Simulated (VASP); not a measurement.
These are LDA (Ceperley-Alder, Perdew-Zunger) with spin-orbit coupling, VASP's LDA PAW potentials (set 64) (plane waves; VASP) values and carry that method's errors.

A VASP calculation is set up with these files.

File POSCAR:
```
SnS2
1
    3.6758500000     0.0000000000     0.0000000000
   -1.8379250000     3.1833790000     0.0000000000
    0.0000000000     0.0000000000    12.3389500000
Sn S
2 4
Direct
  0.3333330000   0.6666670000   0.6250100000
  0.6666670000   0.3333330000   0.1250100000
  0.6666670000   0.3333330000   0.7434000000
  0.3333330000   0.6666670000   0.2434000000
  0.0000000000   0.0000000000   0.0065900000
  0.0000000000   0.0000000000   0.5065900000
```

File KPOINTS:
```
K-points
0
Gamma
 5 5 2
```

**INCAR**
```
SYSTEM = SnS2
PREC = Accurate
ENCUT = 300
EDIFF = 1E-6
NELM = 100
ALGO = Normal
LREAL = .FALSE.
LASPH = .TRUE.
ISMEAR = 0
SIGMA = 0.01
LMAXMIX = 4
LWAVE = .FALSE.
LCHARG = .FALSE.
ISIF = 2
LSORBIT = .TRUE.
LNONCOLLINEAR = .TRUE.
MAGMOM = 0.0 0.0 0.0 0.0 0.0 0.0 0.0 0.0 0.0 0.0 0.0 0.0 0.0 0.0 0.0 0.0 0.0 0.0
GGA_COMPAT = .FALSE.
LORBIT = 11
```

POTCAR, in this order: Sn_d S (LDA.64 set). Program: vasp_ncl.

The resulting files:

### OUTCAR
```
 ion  position               nearest neighbor table
   1  0.333  0.667  0.625-   3 2.58   3 2.58   3 2.58   6 2.58   6 2.58   6 2.58
   2  0.667  0.333  0.125-   4 2.58   4 2.58   4 2.58   5 2.58   5 2.58   5 2.58
   3  0.667  0.333  0.743-   1 2.58   1 2.58   1 2.58
   4  0.333  0.667  0.243-   2 2.58   2 2.58   2 2.58
   5  0.000  0.000  0.007-   2 2.58   2 2.58   2 2.58
   6  0.000  0.000  0.507-   1 2.58   1 2.58   1 2.58
  LATTYP: Found a hexagonal cell.
 ALAT       =     3.6758500000
 C/A-ratio  =     3.3567610213
 Subroutine PRICEL returns:
 Original cell was already a primitive cell.
 Subroutine GETGRP returns: Found 12 space group operations
The static configuration has the point symmetry C_3v.
 The point group associated with its full space group is C_6v.
The dynamic configuration has the point symmetry C_3v.
The overall configuration has the point symmetry C_3v.
 Subroutine INISYM returns: Found 12 space group operations
 Subroutine IBZKPT returns following result:
 Found     10 irreducible k-points:

 Following reciprocal coordinates:
            Coordinates               Weight
  0.000000  0.000000  0.000000      1.000000
  0.200000  0.000000  0.000000      6.000000
...
```

### OSZICAR
```
       N       E                     dE             d eps       ncg     rms          rms(c)
DAV:   1     0.484696561564E+03    0.48470E+03   -0.17152E+04  1240   0.143E+03
DAV:   2     0.529064968328E+02   -0.43179E+03   -0.42173E+03  1336   0.415E+02
DAV:   3    -0.257477742514E+02   -0.78654E+02   -0.76403E+02  1472   0.177E+02
DAV:   4    -0.309540487886E+02   -0.52063E+01   -0.51416E+01  1496   0.481E+01
DAV:   5    -0.311582670526E+02   -0.20422E+00   -0.20360E+00  1594   0.907E+00    0.121E+01
DAV:   6    -0.301967787742E+02    0.96149E+00   -0.19579E+00  1672   0.125E+01    0.819E+00
DAV:   7    -0.301165937252E+02    0.80185E-01   -0.79580E-01  1652   0.478E+00    0.181E+00
DAV:   8    -0.300999903606E+02    0.16603E-01   -0.91495E-02  1636   0.254E+00    0.107E+00
DAV:   9    -0.300989483653E+02    0.10420E-02   -0.12373E-02  1626   0.673E-01    0.317E-01
DAV:  10    -0.300987342445E+02    0.21412E-03   -0.13184E-03  1692   0.329E-01    0.134E-01
DAV:  11    -0.300987496759E+02   -0.15431E-04   -0.27962E-04  1506   0.917E-02    0.570E-02
DAV:  12    -0.300987501519E+02   -0.47598E-06   -0.25339E-05  1458   0.333E-02    0.222E-02
DAV:  13    -0.300987490695E+02    0.10824E-05   -0.34141E-06  1202   0.113E-02    0.149E-02
DAV:  14    -0.300987490820E+02   -0.12512E-07   -0.10135E-06   996   0.661E-03
   1 F= -.30098749E+02 E0= -.30098749E+02  d E =-.290293E-72  mag=    -0.0000    -0.0000    -0.0000
```

OUTCAR:
```
------------------------ aborting loop because EDIFF is reached ----------------------------------------
  FORCE on cell =-STRESS in cart. coord.  units (eV):
  Direction    XX          YY          ZZ          XY          YZ          ZX
  --------------------------------------------------------------------------------------
  Total       -2.4537815     -2.4537808     -1.9329374      0.0000000      0.0000000      0.0000000
  in kB      -27.2284009    -27.2283927    -21.4488519      0.0000000      0.0000000      0.0000000
  external PRESSURE =     -25.3018819 kB  Pullay stress =       0.0000000 kB
  volume of cell :      144.39
      direct lattice vectors                 reciprocal lattice vectors
     3.675850000  0.000000000  0.000000000     0.272045921  0.157065810  0.000000000
    -1.837925000  3.183379000  0.000000000     0.000000000  0.314131619  0.000000000
     0.000000000  0.000000000 12.338950000     0.000000000  0.000000000  0.081044173
  FREE ENERGIE OF THE ION-ELECTRON SYSTEM (eV)
  ---------------------------------------------------
  free  energy   TOTEN  =       -30.0987490820 eV

  energy  without entropy=      -30.0987490820  energy(sigma->0) =      -30.09874908

 total charge

# of ion       s       p       d       tot
------------------------------------------
    1        1.038   1.063  10.135  12.236
    2        1.038   1.063  10.135  12.236
    3        1.364   2.321   0.000   3.685
    4        1.364   2.321   0.000   3.685
    5        1.363   2.321   0.000   3.685
    6        1.363   2.321   0.000   3.685
--------------------------------------------------
tot          7.531  11.412  20.269  39.212

 magnetization (x)

# of ion       s       p       d       tot
------------------------------------------
    1        0.000   0.000   0.000   0.000
    2        0.000  -0.000   0.000  -0.000
    3       -0.000   0.000   0.000   0.000
    4        0.000  -0.000   0.000  -0.000
    5        0.000   0.000   0.000   0.000
    6       -0.000   0.000   0.000   0.000
--------------------------------------------------
tot         -0.000   0.000   0.000   0.000

 magnetization (y)

# of ion       s       p       d       tot
------------------------------------------
    1        0.000   0.000   0.000   0.000
    2        0.000   0.000   0.000   0.000
    3        0.000  -0.000   0.000  -0.000
    4        0.000   0.000   0.000   0.000
    5        0.000   0.000   0.000   0.000
    6        0.000   0.000   0.000   0.000
--------------------------------------------------
tot          0.000  -0.000   0.000  -0.000

 magnetization (z)

# of ion       s       p       d       tot
------------------------------------------
    1        0.000  -0.000  -0.000  -0.000
    2        0.000  -0.000  -0.000  -0.000
    3        0.000   0.000   0.000   0.000
    4       -0.000   0.000   0.000   0.000
    5        0.000   0.000   0.000   0.000
    6       -0.000   0.000   0.000   0.000
--------------------------------------------------
tot          0.000   0.000  -0.000   0.000

 Ion:    1  E_soc:     -0.0909871

 Ion:    2  E_soc:     -0.0909871

 Ion:    3  E_soc:     -0.0023209

 Ion:    4  E_soc:     -0.0023209

 Ion:    5  E_soc:     -0.0023279

 Ion:    6  E_soc:     -0.0023279
```
(Selected blocks of OUTCAR.)

At this cut-off the stress carries a Pulay error, which pulls relaxed volumes low.

The structure comes from a computed database's SnS2 entry (P6_3mc); how it stands against other phases isn't given here. The cell was not relaxed at this level. The run is one of a series of settings (GGA_COMPAT = .FALSE., LNONCOLLINEAR = .TRUE., LSORBIT = .TRUE., MAGMOM = 0.0 0.0 0.0 0.0 0.0 0.0 0.0 0.0 0.0 0.0 0.0 0.0 0.0 0.0 0.0 0.0 0.0 0.0, program vasp_ncl against the base run), some of them coarse on purpose.
